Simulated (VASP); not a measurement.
VASP runs on HfB$_{2}$ (space group P6/mmm) share one base input (PBE GGA, plane waves, VASP's PBE PAW potentials (set 64)) and change the settings named in each case.

### KPOINTS
```
kpoints
0
Gamma
  8 8 7
```

INCAR:
```
SYSTEM = HfB2
PREC = Accurate; ENCUT = 400; LREAL = .FALSE.
LASPH = .TRUE.
EDIFF = 1E-6; NELM = 100; ALGO = Normal
LMAXMIX = 6
ISMEAR = -1; SIGMA = 0.05
GGA = PE
ISIF = 2
LWAVE = .FALSE.; LCHARG = .FALSE.
```

File POSCAR:
```
HfB2
1
    3.1326800000     0.0000000000     0.0000000000
   -1.5663400000     2.7129800000     0.0000000000
    0.0000000000     0.0000000000     3.4792100000
Hf B
1 2
Direct
  0.0000000000   0.0000000000   0.0000000000
  0.3333330000   0.6666670000   0.5000000000
  0.6666670000   0.3333330000   0.5000000000
```

POTCAR, in this order: Hf_pv B (PBE.64 set). Program: vasp_std.

| change | E(σ→0) (eV/atom) | pressure (GPa) | −TS (eV) |
|---|---|---|---|
| base run | -8.7980 | 2.27 | -0.0021 |
| GGA = PS | -9.2854 | -3.23 | -0.0022 |
| GGA_COMPAT = .FALSE., LNONCOLLINEAR = .TRUE., LSORBIT = .TRUE., MAGMOM = 0.0 0.0 0.0 0.0 0.0 0.0 0.0 0.0 0.0, program vasp_ncl | -9.0188 | 2.25 | -0.0021 |
| KPOINTS 6×6×5 Γ-centred mesh | -8.7822 | 2.49 | -0.0039 |
 Energies of different potentials or functionals have different zeros.  Unless said otherwise, spin-orbit coupling is left out, though it shifts the bands of the heavy elements here. At 400 eV the pressure can carry a Pulay error.

Left out are runs that ran out of time, are held back, or changed the cell or the kind of run, fixed moments of cells without a moment, rows past the twelfth, gaps on odd meshes, pressures of charged cells and columns that move by less than the noise.

The structure comes from a computed database's HfB2 entry; how it stands against other phases isn't given here. The cell was not relaxed at this level.
